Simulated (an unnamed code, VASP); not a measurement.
**ZnSe (ZnSe, zinc blende, strained to GaAs (110)): VASP beside the unnamed code**

Wanted: the spread between two codes on one cell, functional and k mesh. The cell is generated by rule, not measured, and may not be a known phase. Of the first pair: The structure shown is the start of the unnamed-code relaxation below; VASP solves that cell, so the two are compared at the walk's first step.

Method: plane waves, with VASP 6.6.1 beside it; PBEsol and PBE, in the unnamed code.

### Step 1. The structure

It takes space group Imm2 (No. 44, orthorhombic). Conventional cell: a = 3.997 Å, b = 4.013 Å, c = 5.653 Å, α = 90.00°, β = 90.00°, γ = 90.00°. Zn has 4 Se at 2.45 Å nearest. Nearest to Se lie 4 Zn at 2.45 Å. Farther neighbours and most contacts between anions are not listed.

### Step 2. The unnamed code: relaxation, PBEsol

The unnamed code runs on its default PAW (the set named soft_2) files.

The two programs are compared at the cell with which this relaxation starts, whose forces are those of its first step.

File input.yaml:

```yaml
crystal:
  lattice:
    - [3.997274634, 0.0, 0.0]
    - [0.0, 5.653, 0.0]
    - [0.0, 0.0, 4.0131845366]
  atoms:
    - { symbol: Zn, position: [0.0, 0.0, 0.0] }
    - { symbol: Se, position: [0.5, 0.75, 0.0] }
    - { symbol: Zn, position: [0.5, 0.5, 0.5] }
    - { symbol: Se, position: [0.0, 0.25, 0.5] }
hamiltonian:
  xc: pbesol
kpoints:
  mp_grid: { grid: [8, 6, 8] }
scf:
  occupations: { method: fixed }
  convergence: { dr2_threshold: 1.0e-09 }
output:
  eigenvalues: true
relax:
  cell: { fix: [a, b, alpha, beta, gamma] }
  f_tol: 0.01
  max_steps: 40
checkpoint:
  write: sol.b.run
  compress: false
  write_wavefunctions: false
```

The run is started by

```
dft run input.yaml --threads 8 --pin off --max-ram 16384MiB --backend cpu --events-out ev --progress --plain --runs-dir out
```

Numbers of over 12 decimals in the logs are rounded to 6 here.

Output:

```text
Warning: relax.cell: scf.convergence.dr2_threshold = 1e-9 eV is looser than the 4e-10 eV advised for a relaxation that steers and ends on the stress (1e-10 eV for each atom of the cell: 4). What an SCF threshold leaves in a stress goes as its square root, and in the free energy as the threshold itself, and one threshold admits the most on a small cell: [figures from the program's tests cut] Set scf.convergence.dr2_threshold to 4e-10 eV or tighter. The threshold is an SCF's pass mark: one that does not reach it within its budget of iterations ends unconverged, or closes short of it on a stop that the run arms, and scf.convergence.dr2_threshold's page says what that costs each kind of run
Engine: dft, x86_64-unknown-linux-gnu
Pseudopotentials: kind: paw
Pseudopotential: Zn, paw, valence charge 12, recommended cutoff 420 eV (normal), Zn.paw
Pseudopotential: Se, paw, valence charge 16, recommended cutoff 420 eV (normal), Se.paw
Functional definition: PBEsol
  exchange = pbesol_x
  correlation = pbesol_c
Crystal: 4 atoms, lattice volume = 90.684 Å³
Basis set: ecut = 420 eV, 1787 PW (Γ), exchange–correlation on 54×80×54 points (8 copies of the dense FFT grid, shifted against one another)
Bands: 34, of which v1, the nominal top of the filled ones, is band 28 counted from 1 (27 counted from 0)
Symmetry: 8 space group operations
Space group: Imm2 (ITA 44), of the structure as read, at distance tolerance 4.5e-5 Å
k-points: 100 of 384 (time reversal used)
Non-local potential: Zn, projectors of the file, l = 0: 2, l = 1: 2, l = 2: 3, l = 3: 1
Non-local potential: Se, projectors of the file, l = 0: 2, l = 1: 2, l = 2: 3, l = 3: 1
PAW form: soft (Blöchl's): semilocal exchange-correlation on the pseudo side does not see the compensation charge
PAW frozen core: Zn, regenerated for the run's functional, and the local potential with it (the file was generated under x = pbe(κ = 0.804, μ = 0.219515), c = pbe(β = 0.066725))
PAW frozen core: Se, regenerated for the run's functional, and the local potential with it (the file was generated under x = pbe(κ = 0.804, μ = 0.219515), c = pbe(β = 0.066725))
PAW one-centre angular grid: Zn, 590 points (default); XC on 64 Gauss nodes
PAW one-centre angular grid: Se, 590 points (default); XC on 64 Gauss nodes
Initial density: superposition of atomic densities (neutral atoms: chi_scale 0, normalization atom), corrected by the library's trained network
Initial wavefunctions: pseudopotential atomic-orbital guess
Functional: x = pbesol(κ = 0.804, μ = 0.123457), c = pbesol(β = 0.046)
SCF iter   1: F=—  HF=-17412.911142 eV  |F-HF|=—  |Δ(HF+E_count)|=         —  Δρ=3.91e-3  dr2=1.37e-2  ethr=1.77e-3  ⟨swp⟩=5.0  Hψ=12557  notcnv=0  defer=386
preconditioner: auto → Resta (q_TF=auto, 2.518 Å⁻¹)  ε∞=5.5  [insulator: Δε(μ)=1.147 eV  Ē_g=11.066 eV  n_scr=28 (ndim 8)  ℏωp=23.4 eV  f_vac=0.118  ε∞_Penn≈5.5]
SCF iter   2: F=—  HF=-17412.906795 eV  |F-HF|=—  |Δ(HF+E_count)|=   4.35e-3  Δρ=1.38e-3  dr2=3.18e-3  ethr=2.45e-5  ⟨swp⟩=2.0  Hψ=6000  notcnv=0  defer=400
SCF iter   3: F=—  HF=-17412.906277 eV  |F-HF|=—  |Δ(HF+E_count)|=   5.18e-4  Δρ=1.11e-3  dr2=1.02e-3  ethr=5.67e-6  ⟨swp⟩=2.0  Hψ=5082  notcnv=0  defer=400
SCF iter   4: F=—  HF=-17412.906088 eV  |F-HF|=—  |Δ(HF+E_count)|=   1.89e-4  Δρ=3.39e-4  dr2=1.26e-4  ethr=1.82e-6  ⟨swp⟩=2.0  Hψ=5011  notcnv=0  defer=400
SCF iter   5: F=—  HF=-17412.906147 eV  |F-HF|=—  |Δ(HF+E_count)|=   5.96e-5  Δρ=1.39e-4  dr2=2.06e-5  ethr=2.25e-7  ⟨swp⟩=2.0  Hψ=5004  notcnv=0  defer=282
SCF iter   6: F=—  HF=-17412.906161 eV  |F-HF|=—  |Δ(HF+E_count)|=   1.40e-5  Δρ=2.78e-5  dr2=5.42e-7  ethr=3.68e-8  ⟨swp⟩=2.1  Hψ=4993  notcnv=0  defer=189
SCF iter   7: F=—  HF=-17412.906163 eV  |F-HF|=—  |Δ(HF+E_count)|=   1.21e-6  Δρ=7.25e-6  dr2=3.39e-8  ethr=9.68e-10  ⟨swp⟩=2.0  Hψ=5965  notcnv=0  defer=189
SCF iter   8: F=—  HF=-17412.906163 eV  |F-HF|=—  |Δ(HF+E_count)|=   4.22e-8  Δρ=1.53e-6  dr2=2.88e-9  ethr=6.05e-11  ⟨swp⟩=2.0  Hψ=6011  notcnv=0  defer=189
SCF iter   9: F=-17412.906163 eV  HF=-17412.906163 eV  |F-HF|=3.31e-10  |Δ(HF+E_count)|=  5.53e-10  Δρ=5.28e-7  dr2=2.75e-10  ethr=1.79e-12  ⟨swp⟩=9.6  Hψ=17432  notcnv=0
SCF 1 converged in 9 iterations: F = -17412.906163 eV  dr2 = 2.75e-10
  greatest PAW one-centre occupation: 1.000 electrons in one spin orbital (limit 2), on the Se atom at site 3 (counted from 0), in its partial waves of l = 2
relax step   1: F+E_penalty+E_count = -17412.90616256 eV  Δ(F+E_penalty+E_count) = +0.000e0 eV  max|allowed force component| = 2.067e-2 eV/Å  Δτ_max = 0.0000 Å  P = -0.905 GPa  Ω = 90.684 Å³  fix = [a, b, alpha, beta, gamma]  reactions: a -0.700, b -0.863 GPa  (9 SCF iters, accepted)
[...]
relax step   2: F+E_penalty+E_count = -17412.90939474 eV  Δ(F+E_penalty+E_count) = -3.232e-3 eV  max|allowed force component| = 1.541e-2 eV/Å  Δτ_max = 0.0034 Å  P = -0.404 GPa  Ω = 89.954 Å³  energy of the carried Pulay correction = +2.313e-4 eV  fix = [a, b, alpha, beta, gamma]  reactions: a -0.486, b -0.460 GPa  (8 SCF iters, accepted)
[...]
relax step   3: F+E_penalty+E_count = -17412.90960820 eV  Δ(F+E_penalty+E_count) = -2.135e-4 eV  max|allowed force component| = 4.281e-3 eV/Å  Δτ_max = 0.0000 Å  P = -0.275 GPa  Ω = 89.772 Å³  energy of the carried Pulay correction = +2.895e-4 eV  fix = [a, b, alpha, beta, gamma]  reactions: a -0.464, b -0.356 GPa  (6 SCF iters, accepted)
[...]
relax step   4: F+E_penalty+E_count = -17412.90932002 eV  Δ(F+E_penalty+E_count) = +2.882e-4 eV  max|allowed force component| = 4.255e-3 eV/Å  Δτ_max = 0.0000 Å  P = -0.275 GPa  Ω = 89.772 Å³  fix = [a, b, alpha, beta, gamma]  reactions: a -0.464, b -0.356 GPa  stress off target by 6.09e-3 GPa on what of the cell is left free  SCF on the basis re-selected at this cell (its energy is not comparable with the rows above)  (4 SCF iters)
basis re-selected at this cell: Δ(F+E_penalty+E_count) = +2.882e-4 eV, ΔP = -0.000 GPa vs the last step (what re-selecting the basis moved, of the pressure what is left beyond the Pulay correction that the steps carried, after the strain that the cell walked since its last selection, with what the two solves' SCF thresholds leave and, on support functions, any second-order correction that the steps lacked; it is no m [...]
SCF converged after 4 iterations
Free energy (F): -17412.909320 eV
Harris-Foulkes:  -17412.909320 eV  (|F-HF|=1.82e-11)
Internal energy: -17412.909320 eV  (E = F + TS)
E sigma→0 (E₀):  -17412.909320 eV
Fermi energy:    6.861140 eV
--- Per-component energies (eV) ---
  E_band       = -763.752195
  E_kinetic    = 500.617746
  E_local      = -8747.423346  (includes V_loc(G=0)·N_el)
  E_nonlocal   = 45.270882
  E_hartree    = 4047.944838
  E_xc         = -478.208158
  E_vxc        = -301.495427  (∫ρ·V_xc dr)
  E_paw        = -7317.567089  (= ΣΔE_a)
  E_vpaw       = -356.610592  (= ΣTr[D̂ρ^β])
  E_aug_tail   = -0.001855  (compensation charges beyond the density's cutoff)
  E_ewald      = -5467.153950
  E_core_change = 3.611611  (= ΣΔE_core)
  E_smearing   = -0.000000  (= −TS)
  E_closure    = -0.000000  (closes the sum)
  Σ components = -17412.909320   (vs F -17412.909320, Δ=0.00e0)
--- Forces (eV/Å), atoms counted from 1 ---
  atom   1  Zn    -0.00000000     0.00425455     0.00000000
  atom   2  Se     0.00000000    -0.00425466     0.00000000
  atom   3  Zn    -0.00000000     0.00425455     0.00000000
  atom   4  Se     0.00000000    -0.00425466     0.00000000
  max |Σ_I F_I| component: 2.05e-7 eV/Å
--- Stress (GPa, compression-positive) ---
       -0.463858       0.000000       0.000000
        0.000000      -0.355915      -0.000000
        0.000000      -0.000000      -0.006088
  P = ⅓ Tr σ = -0.2753 GPa (-2.753 kbar)
--- Band table (eV; the first three rows and the last of 100) ---
  k-point 0: bands = [... 24 lower, 4.6268, 6.8230, 6.8300, 6.8611, 8.0597, 9.6577, 10.2412, 12.5421, ... 2 higher]
  k-point 1: bands = [... 24 lower, 4.6685, 5.8753, 6.5858, 6.7758, 8.9055, 9.9163, 10.8823, 12.4082, ... 2 higher]
  k-point 2: bands = [... 24 lower, 4.5602, 4.9698, 5.9173, 6.6162, 9.8658, 10.2721, 12.2977, 12.4685, ... 2 higher]
  k-point 99: bands = [... 24 lower, 3.9838, 3.9838, 4.0736, 4.0736, 12.1861, 12.1861, 12.4051, 12.4051, ... 2 higher]
--- Relaxed structure (3 steps of the walk, 3 accepted, 1 SCFs on fresh bases) ---
  F+E_penalty+E_count = -17412.90932002 eV   max|allowed force component| = 4.255e-3 eV/Å   (the final SCF, on the basis selected at the relaxed cell)
  cell:  # Å, volume = 89.7716 Å³
    - [3.997274634, 0, 0.0]
    - [0, 5.653, 0.0]
    - [0.0, 0.0, 3.972795]
  atoms:
    - { symbol: Zn, position: [0, -0.000601201, 0.0] }
    - { symbol: Se, position: [0.500000, 0.750601, 0.0] }
    - { symbol: Zn, position: [0.500000, 0.499399, 0.5] }
    - { symbol: Se, position: [0, 0.250601, 0.5] }
```

Run time: 20 s. Hardware: 8 threads of Intel Xeon at 2.70GHz, shared host; peak memory 0.67 GiB.

The column dr2 measures how far the density is from self-consistency, as an energy; F and HF (Harris–Foulkes) agree once it is small.

### Step 3. VASP: single point, PBEsol, start cell, pair 1

The same cell, functional and mesh now go to VASP, with its own data sets.

Lines of VASP's logs that name or quote its potential files are left out.

File INCAR:

```
SYSTEM = ZnSe
PREC = Accurate
ENCUT = 400
EDIFF = 1E-06
NELM = 120
ISMEAR = 0
SIGMA = 0.01
LREAL = .FALSE.
ALGO = Normal
GGA = PS
NBANDS = 24
LORBIT = 11
LWAVE = .FALSE.
LCHARG = .FALSE.
ISIF = 2
LASPH = .TRUE.
GGA_COMPAT = .FALSE.
EFERMI = MIDGAP
KPAR = 2
```

File POSCAR:

```
ZnSe
1.0
    3.9972750000      0.0000000000      0.0000000000
    0.0000000000      5.6530000000      0.0000000000
    0.0000000000      0.0000000000      4.0131850000
Zn Se
2 2
Direct
    0.0000000000      0.0000000000      0.0000000000
    0.4999998749      0.5000000000      0.4999998754
    0.4999998749      0.7500000000      0.0000000000
    0.0000000000      0.2500000000      0.4999998754
```

File KPOINTS:

```
Automatic mesh
0
Gamma
8 6 8
0 0 0
```

Potentials, in the order of the species: Zn and Se (PBE family, release 64).

The run is started by

```
mpirun -np 2 vasp_std
```

Output:

```text
[banner, memory and clock lines left out]
running    2 mpi-ranks, on    1 nodes
 distrk:  each k-point on    1 cores,    2 groups
 distr:  one band on    1 cores,    1 groups

 POSCAR found type information on POSCAR ZnSe
 POSCAR found :  2 types and       4 ions
|                                                                             |
|               ----> ADVICE to this user running VASP <----                  |
|                                                                             |
|     You enforced a specific xc type in the INCAR file but a different       |
|     [... a line on the potential file left out ...]
|     I HOPE YOU KNOW WHAT YOU ARE DOING!                                     |
|                                                                             |

 LDA part: xc-table for (Slater+PW92), standard interpolation
 POSCAR, INCAR and KPOINTS ok, starting setup
 FFT: planning ... GRIDC
 FFT: planning ... GRID_SOFT
 FFT: planning ... GRID
 WAVECAR not read
 entering main loop
       N       E                     dE             d eps       ncg     rms          rms(c)
DAV:   1     0.201453285226E+03    0.20145E+03   -0.14911E+04  4800   0.143E+03
DAV:   2     0.198337814020E+01   -0.19947E+03   -0.19331E+03  5320   0.310E+02
DAV:   3    -0.139212869954E+02   -0.15905E+02   -0.15845E+02  5856   0.932E+01
DAV:   4    -0.141477436772E+02   -0.22646E+00   -0.22639E+00  5416   0.118E+01
DAV:   5    -0.141494602825E+02   -0.17166E-02   -0.17165E-02  5920   0.938E-01    0.665E+00
DAV:   6    -0.135611008433E+02    0.58836E+00   -0.16425E+00  6192   0.359E+01    0.515E+00
DAV:   7    -0.135463529384E+02    0.14748E-01   -0.80468E-01  5160   0.568E+00    0.216E+00
DAV:   8    -0.135422312850E+02    0.41217E-02   -0.16070E-02  5704   0.177E+00    0.635E-01
DAV:   9    -0.135415691368E+02    0.66215E-03   -0.50272E-03  5816   0.133E+00    0.103E-01
DAV:  10    -0.135416008420E+02   -0.31705E-04   -0.58359E-04  5824   0.343E-01    0.505E-02
DAV:  11    -0.135416631631E+02   -0.62321E-04   -0.15775E-04  5312   0.971E-02    0.115E-02
DAV:  12    -0.135416610756E+02    0.20875E-05   -0.46113E-05  6808   0.124E-01    0.416E-03
DAV:  13    -0.135416613526E+02   -0.27703E-06   -0.60509E-06  5360   0.363E-02
   1 F= -.13541661E+02 E0= -.13541661E+02  d E =0.000000E+00
```

Hardware: 2 MPI ranks of Intel Xeon Platinum 8175M at 2.50GHz (Skylake/Cascade Lake), shared host.

OUTCAR, selected parts (step 3):

```text
ion  position               nearest neighbor table
   1  0.000  0.000  0.000-   3 2.45   3 2.45   4 2.45   4 2.45
   2  0.500  0.500  0.500-   4 2.45   4 2.45   3 2.45   3 2.45
   3  0.500  0.750  0.000-   1 2.45   1 2.45   2 2.45   2 2.45
   4  0.000  0.250  0.500-   2 2.45   2 2.45   1 2.45   1 2.45

  LATTYP: Found a simple orthorhombic cell.
 ALAT       =     3.9972750000
 B/A-ratio  =     1.0039802115
 C/A-ratio  =     1.4142134329

 Subroutine GETGRP returns: Found  4 space group operations
 (whereof  4 operations were pure point group operations)

The static configuration has the point symmetry C_2v.

 Found    100 irreducible k-points:

   k-points           NKPTS =    100   k-points in BZ     NKDIM =    100   number of bands    NBANDS=     24

   dimension x,y,z NGX =    28 NGY =   40 NGZ =   28
   dimension x,y,z NGXF=    56 NGYF=   80 NGZF=   56

   ENCUT  =  400.0 eV  29.40 Ry    5.42 a.u.   6.52  9.22  6.54*2*pi/ulx,y,z

   NELECT =      36.0000    total number of electrons

 k-points in reciprocal lattice and weights: Automatic mesh
   0.00000000  0.00000000  0.00000000       0.003
   0.12500000  0.00000000  0.00000000       0.005
   0.25000000  0.00000000  0.00000000       0.005
   0.37500000  0.00000000  0.00000000       0.005
   0.50000000  0.00000000  0.00000000       0.003
   0.00000000  0.16666667  0.00000000       0.005
   0.12500000  0.16666667  0.00000000       0.010
   0.25000000  0.16666667  0.00000000       0.010
   0.37500000  0.16666667  0.00000000       0.010
[...]
0.37500000  0.50000000  0.50000000       0.005
   0.50000000  0.50000000  0.50000000       0.003

 average (electrostatic) potential at core
       1 -36.9043       2 -36.9043       3 -55.9119       4 -55.9119

 E-fermi :   2.1151

 k-point     1 :       0.0000    0.0000    0.0000
  band No.  band energies     occupation
    ...
     14      -0.7278      2.00000
     15      -0.6910      2.00000
     16       1.5111      2.00000
     17       1.5251      2.00000
     18       1.5251      2.00000
     19       2.7051      0.00000
     20       4.3432      0.00000
     21       4.8793      0.00000
     22       7.2239      0.00000
     23       7.2503      0.00000
    ...

 k-point     2 :       0.1250    0.0000    0.0000
  band No.  band energies     occupation
    ...
     14      -1.0862      2.00000
     15      -0.6219      2.00000
     16       0.5446      2.00000
     17       1.2817      2.00000
     18       1.4638      2.00000
     19       3.5552      0.00000
     20       4.6087      0.00000
     21       5.4990      0.00000
     22       7.0851      0.00000
     23       7.3327      0.00000
    ...

 k-point     3 :       0.2500    0.0000    0.0000
  band No.  band energies     occupation
    ...
     14      -1.6262      2.00000
     15      -0.7571      2.00000
     16      -0.3252      2.00000
     17       0.6195      2.00000
     18       1.3042      2.00000
     19       4.5199      0.00000
     20       4.9559      0.00000
     21       6.9923      0.00000
     22       7.0728      0.00000
     23       7.6415      0.00000
    ...

  Total       -0.4005545     -0.4935970     -0.6593671      0.0000000      0.0000000      0.0000000
  in kB       -7.0768500     -8.7206912    -11.6494561      0.0000000      0.0000000      0.0000000
  external PRESSURE =      -9.1489991 kB  Pullay stress =       0.0000000 kB

  energy-cutoff  :      400.00
  volume of cell :       90.68
      direct lattice vectors                 reciprocal lattice vectors
     3.997275000  0.000000000  0.000000000     0.250170429  0.000000000  0.000000000
     0.000000000  5.653000000  0.000000000     0.000000000  0.176897223  0.000000000
     0.000000000  0.000000000  4.013185000     0.000000000  0.000000000  0.249178645

 POSITION                                       TOTAL-FORCE (eV/Angst)
 -----------------------------------------------------------------------------------
      0.00000      0.00000      0.00000        -0.000000      0.021226      0.000000
      1.99864      2.82650      2.00659        -0.000000      0.021226      0.000000
      1.99864      4.23975      0.00000         0.000000     -0.021226     -0.000000
      0.00000      1.41325      2.00659        -0.000000     -0.021226     -0.000000
 -----------------------------------------------------------------------------------
    total drift:                                0.000261     -0.000045      0.000263

  FREE ENERGIE OF THE ION-ELECTRON SYSTEM (eV)
  ---------------------------------------------------
  free  energy   TOTEN  =       -13.5416613526 eV

  energy  without entropy=      -13.5416613526  energy(sigma->0) =      -13.54166135

 total charge
# of ion       s       p       d       tot
------------------------------------------
    1        0.539   0.453   9.783  10.776
    2        0.539   0.453   9.783  10.776
    3        1.438   2.413   0.031   3.882
    4        1.438   2.413   0.031   3.882
--------------------------------------------------
tot          3.954   5.732  19.628  29.315

[... 3 further parts left out ...]
```

The run ends at a pressure of -0.91 GPa, with forces up to 0.021 eV/Å.

### Step 4. Differences

Known differences besides the potentials themselves: fixed occupations in the unnamed code, narrow Gaussian smearing in VASP; the data sets hold 56 valence electrons in the unnamed code (on its default PAW (the set named soft_2) files) and 36 in VASP; the cutoff is 420 eV in the unnamed code and 400 eV in VASP; the unnamed code makes its cores anew for this functional, VASP keeps those of its PBE data sets. Total energies have different zeros and are not compared.

The forces differ by 0.32 meV/Å r.m.s.; no other quantity is compared for this pair.

### Step 5. The unnamed code: relaxation, PBEsol

This run makes the geometry at which the two programs are then compared. The cell compared in this pair holds 89.77 Å³, against 90.68 Å³ for the pair before.

The structure compared here is the end of the unnamed-code relaxation.

This is the run of step 2 again, met here at its other cell.

[end of part 1 of 2]

[Lines on the potential files, build, host, timing and source positions are cut from VASP's logs without a mark.]

[Logs are printed without paths, hosts, clocks, repeated set-up lines and the standing remarks that a program may print on its own settings, such as how far it seeks lower states.]

[Hosts, paths, dates, database ids (printed as entryN), source tags and the programs' standing remarks are cut or masked in the printed files.]

[VASP runs that did not converge can be left out without a line of their own.]
